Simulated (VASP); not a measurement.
Calculation: modified Becke-Johnson potential (mBJ), VASP's PBE PAW potentials (set 64) (plane waves; VASP).

VASP input:

### POSCAR
```
Sn
1
    6.3091116917     0.0000000000     0.0000000000
    0.0000000000     4.7147002298     0.0000000000
    0.0000000000     0.0000000000     4.6916323210
Sn
4
Direct
  0.9996390049   1.0000000000   0.0000000000
  0.2503609951   1.0000000000   0.5000000000
  0.4996390049   0.5000000000   0.5000000000
  0.7503609951   0.5000000000   0.0000000000
```

### INCAR
```
# general
SYSTEM  = Sn
PREC    = Accurate
ENCUT   = 400   # plane-wave cut-off (eV)
LREAL   = .False.   # projection in real space or not
LASPH   = .True.   # aspherical one-centre terms

# electronic loop
EDIFF   = 1E-6   # SCF stop (eV)
NELM    = 200
ALGO    = Normal   # blocked Davidson
LMAXMIX = 4   # l cut-off of mixed one-centre charges
LMIXTAU = .True.

# smearing
ISMEAR  = 0
SIGMA   = 0.05   # width (eV)

# functional
METAGGA = MBJ

# ions
ISIF    = 0

# output
LWAVE   = .False.
LCHARG  = .False.
LORBIT  = 11
```

File KPOINTS:
```
Regular mesh
0
gamma
4 5 5
0 0 0
```

### KPOINTS_OPT
```
k-points along high-symmetry lines
15
Line-mode
Reciprocal
  0.000000   0.000000   0.000000 ! GAMMA
  0.500000   0.500000   0.000000 ! S

  0.000000   0.000000   0.000000 ! GAMMA
  0.000000   0.000000   0.500000 ! Z

  0.000000   0.000000   0.000000 ! GAMMA
  0.500000   0.000000   0.000000 ! X

  0.000000   0.000000   0.000000 ! GAMMA
  0.000000   0.500000   0.000000 ! Y

  0.000000   0.000000   0.000000 ! GAMMA
  0.500000   0.000000   0.500000 ! U

  0.000000   0.000000   0.000000 ! GAMMA
  0.000000   0.500000   0.500000 ! T

  0.500000   0.500000   0.000000 ! S
  0.500000   0.500000   0.500000 ! R

  0.000000   0.000000   0.500000 ! Z
  0.500000   0.500000   0.500000 ! R
```

POTCAR, in this order: Sn_d (PBE.64 set). Program: vasp_std. Read from the step before: WAVECAR.

What VASP printed:

OUTCAR:
```
 ion  position               nearest neighbor table
   1  1.000  0.000  0.000-   2 2.83   2 2.83   4 2.83   4 2.83
   2  0.250  0.000  0.500-   1 2.83   1 2.83   3 2.83   3 2.83
   3  0.500  0.500  0.500-   4 2.83   4 2.83   2 2.83   2 2.83
   4  0.750  0.500  0.000-   3 2.83   3 2.83   1 2.83   1 2.83
  LATTYP: Found a simple orthorhombic cell.
 ALAT       =     4.6916323210
 B/A-ratio  =     1.0049168194
 C/A-ratio  =     1.3447583400
 Subroutine PRICEL returns following result:
  LATTYP: Found a body centered orthorhombic cell.
 ALAT       =     4.6916323210
 B/A-ratio  =     1.0049168194
 C/A-ratio  =     1.3447583400
 Subroutine GETGRP returns: Found  8 space group operations
The static configuration has the point symmetry C_2v.
 The point group associated with its full space group is D_2h.
The dynamic configuration has the point symmetry C_2v.
 Subroutine INISYM returns: Found  8 space group operations
 Subroutine IBZKPT returns following result:
 Found     27 irreducible k-points:

 Following reciprocal coordinates:
            Coordinates               Weight
  0.000000  0.000000  0.000000      1.000000
...
```

**OSZICAR**
```
       N       E                     dE             d eps       ncg     rms          rms(c)
DAV:   1     0.117538710681E+04    0.11754E+04   -0.25721E+00  2401   0.143E+01    0.134E+00
DAV:   2     0.117520461652E+04   -0.18249E+00   -0.15096E+00  1782   0.846E+00    0.191E+00
DAV:   3     0.117526786460E+04    0.63248E-01   -0.10087E-01  2876   0.158E+00    0.193E+00
DAV:   4     0.117517935539E+04   -0.88509E-01   -0.90041E-03  2158   0.806E-01    0.209E+00
DAV:   5     0.117606102777E+04    0.88167E+00   -0.62252E-02  2392   0.256E+00    0.588E-01
DAV:   6     0.117643739718E+04    0.37637E+00   -0.85109E-02  1814   0.275E+00    0.350E-01
DAV:   7     0.117648513832E+04    0.47741E-01   -0.80600E-03  2155   0.468E-01    0.441E-01
DAV:   8     0.117654625376E+04    0.61115E-01   -0.33255E-03  2086   0.557E-01    0.498E-01
DAV:   9     0.117643474419E+04   -0.11151E+00   -0.19627E-02  2169   0.143E+00    0.205E-01
DAV:  10     0.117656484201E+04    0.13010E+00   -0.50031E-03  1953   0.743E-01    0.272E-01
DAV:  11     0.117653807148E+04   -0.26771E-01   -0.22977E-03  2438   0.602E-01    0.161E-01
DAV:  12     0.117652376366E+04   -0.14308E-01   -0.71294E-04  1805   0.222E-01    0.134E-01
DAV:  13     0.117653895396E+04    0.15190E-01   -0.40195E-04  2033   0.136E-01    0.106E-01
DAV:  14     0.117650973292E+04   -0.29221E-01   -0.27435E-03  2457   0.593E-01    0.233E-02
DAV:  15     0.117652119691E+04    0.11464E-01   -0.15126E-04  1846   0.956E-02    0.116E-02
DAV:  16     0.117651786333E+04   -0.33336E-02   -0.22695E-05  2022   0.415E-02    0.743E-03
DAV:  17     0.117651490627E+04   -0.29571E-02   -0.87782E-06  1433   0.136E-02    0.406E-03
DAV:  18     0.117651494894E+04    0.42665E-04   -0.86890E-06  1654   0.269E-02    0.437E-03
DAV:  19     0.117651427946E+04   -0.66948E-03   -0.10108E-06  1028   0.698E-03    0.339E-03
DAV:  20     0.117651380947E+04   -0.46999E-03   -0.63590E-07   952   0.691E-03    0.265E-03
DAV:  21     0.117651249279E+04   -0.13167E-02   -0.63832E-07   954   0.776E-03    0.461E-04
DAV:  22     0.117651245585E+04   -0.36941E-04   -0.39281E-07   946   0.501E-03    0.560E-04
DAV:  23     0.117651232831E+04   -0.12754E-03   -0.10924E-07   954   0.229E-03    0.375E-04
DAV:  24     0.117651232995E+04    0.16340E-05   -0.53665E-08   952   0.168E-03    0.455E-04
DAV:  25     0.117651233563E+04    0.56784E-05   -0.32153E-08   951   0.103E-03    0.482E-04
DAV:  26     0.117651231633E+04   -0.19300E-04   -0.19381E-08   943   0.737E-04    0.460E-04
DAV:  27     0.117651208126E+04   -0.23506E-03   -0.24241E-08   951   0.189E-03    0.144E-04
DAV:  28     0.117651195941E+04   -0.12185E-03   -0.97130E-09   935   0.591E-04    0.269E-04
DAV:  29     0.117651196238E+04    0.29658E-05   -0.39920E-09   951   0.378E-04    0.245E-04
DAV:  30     0.117651200603E+04    0.43650E-04   -0.24270E-09   951   0.357E-04    0.190E-04
DAV:  31     0.117651200745E+04    0.14193E-05   -0.14953E-09   951   0.229E-04    0.195E-04
DAV:  32     0.117651201538E+04    0.79323E-05   -0.95633E-10   951   0.175E-04    0.185E-04
DAV:  33     0.117651201444E+04   -0.94299E-06   -0.60451E-10   951   0.153E-04
   1 F= 0.11765120E+04 E0= 0.11765120E+04  d E =-.614854E-08
       N       E                     dE             ncg
       N       E                     dE             ncg
       N       E                     dE             ncg
       N       E                     dE             ncg
       N       E                     dE             ncg
```

File OUTCAR:
```
------------------------ aborting loop because EDIFF is reached ----------------------------------------
  volume of cell :      139.56
      direct lattice vectors                 reciprocal lattice vectors
     6.309111692  0.000000000  0.000000000     0.158500919  0.000000000  0.000000000
     0.000000000  4.714700230  0.000000000     0.000000000  0.212102562  0.000000000
     0.000000000  0.000000000  4.691632321     0.000000000  0.000000000  0.213145432
 POSITION                                       TOTAL-FORCE (eV/Angst)
 -----------------------------------------------------------------------------------
      6.30683      0.00000      0.00000         0.014858      0.000000      0.000000
      1.57956      0.00000      2.34582        -0.014858      0.000000      0.000000
      3.15228      2.35735      2.34582         0.014858     -0.000000      0.000000
      4.73411      2.35735      0.00000        -0.014858      0.000000      0.000000
 -----------------------------------------------------------------------------------
    total drift:                                0.000000      0.000000      0.000000
  FREE ENERGIE OF THE ION-ELECTRON SYSTEM (eV)
  ---------------------------------------------------
  free  energy   TOTEN  =      1176.5120144383 eV

  energy  without entropy=     1176.5120144445  energy(sigma->0) =     1176.51201444

     CMBJ =    1.0000

     CMBJA=   -0.0120

     CMBJB=    1.0230

     CMBJE=    0.5000

    CMBJ =    1.1952

 total charge

# of ion       s       p       d       tot
------------------------------------------
    1        1.033   1.229   9.966  12.228
    2        1.033   1.229   9.966  12.228
    3        1.033   1.229   9.966  12.228
    4        1.033   1.229   9.966  12.228
--------------------------------------------------
tot          4.130   4.916  39.864  48.910
```
(Selected blocks of OUTCAR.)

### OUTCAR
```
 val. band max:        5.3457443036   @ k =   0.0000   0.0000   0.0000

 cond. band min:       5.6838691025   @ k =   0.0000   0.0000   0.0000


 Fermi energy:         5.5148416739

 k-point     1 :       0.0000    0.0000    0.0000
  band No.  band energies     occupation
      1     -16.7574      2.00000
      2     -16.7530      2.00000
      3     -16.7294      2.00000
      4     -16.7172      2.00000
      5     -16.7111      2.00000
      6     -16.6357      2.00000
      7     -16.6298      2.00000
      8     -16.6137      2.00000
      9     -16.6132      2.00000
     10     -16.4799      2.00000
     11     -16.4790      2.00000
     12     -16.4480      2.00000
     13     -16.4441      2.00000
     14     -16.3932      2.00000
     15     -16.3879      2.00000
     16     -16.3656      2.00000
     17     -16.3564      2.00000
     18     -16.3335      2.00000
     19     -16.3295      2.00000
     20     -16.3261      2.00000
     21      -4.9558      2.00000
     22      -1.8206      2.00000
     23      -1.7982      2.00000
     24       2.8404      2.00000
     25       2.8827      2.00000
     26       5.0057      2.00000
     27       5.3157      2.00000
     28       5.3457      2.00000
     29       5.6839      0.00000
     30       6.3567      0.00000
     31       6.4154      0.00000
     32       7.5549      0.00000
     33       7.7373      0.00000

 k-point     2 :       0.2500    0.0000    0.0000
  band No.  band energies     occupation
      1     -16.7521      2.00000
      2     -16.7476      2.00000
      3     -16.7256      2.00000
      4     -16.7238      2.00000
      5     -16.7181      2.00000
      6     -16.6704      2.00000
      7     -16.6182      2.00000
      8     -16.6174      2.00000
      9     -16.5434      2.00000
     10     -16.5364      2.00000
     11     -16.5099      2.00000
     12     -16.4231      2.00000
     13     -16.4061      2.00000
     14     -16.3907      2.00000
     15     -16.3831      2.00000
...
```

mBJ is a potential without an energy functional, so only the levels count. Unless said otherwise, spin-orbit coupling is left out, though it shifts the bands of the heavy elements here.

The crystal is a hypothetical, distorted form of grey tin (diamond structure, stable below 13 °C). Its long axis is only 1.34 times the shortest, where the cubic crystal has √2, so the levels split at Γ and the gap there are those of the distorted cell, not of unstrained grey tin. The band edges printed above are those of the 4 × 5 × 5 mesh alone, which misses the true ones: with the high-symmetry lines included, the gap is at most 0.03 eV, from a point between Γ and T to U. That valence-band top is the first point sampled beyond Γ, where the band rises steeply, so a finer sampling could shrink or close the gap. Spin-orbit coupling, left out here, also shifts tin's bands by far more than 0.03 eV, so these levels don't settle whether the crystal has a gap.
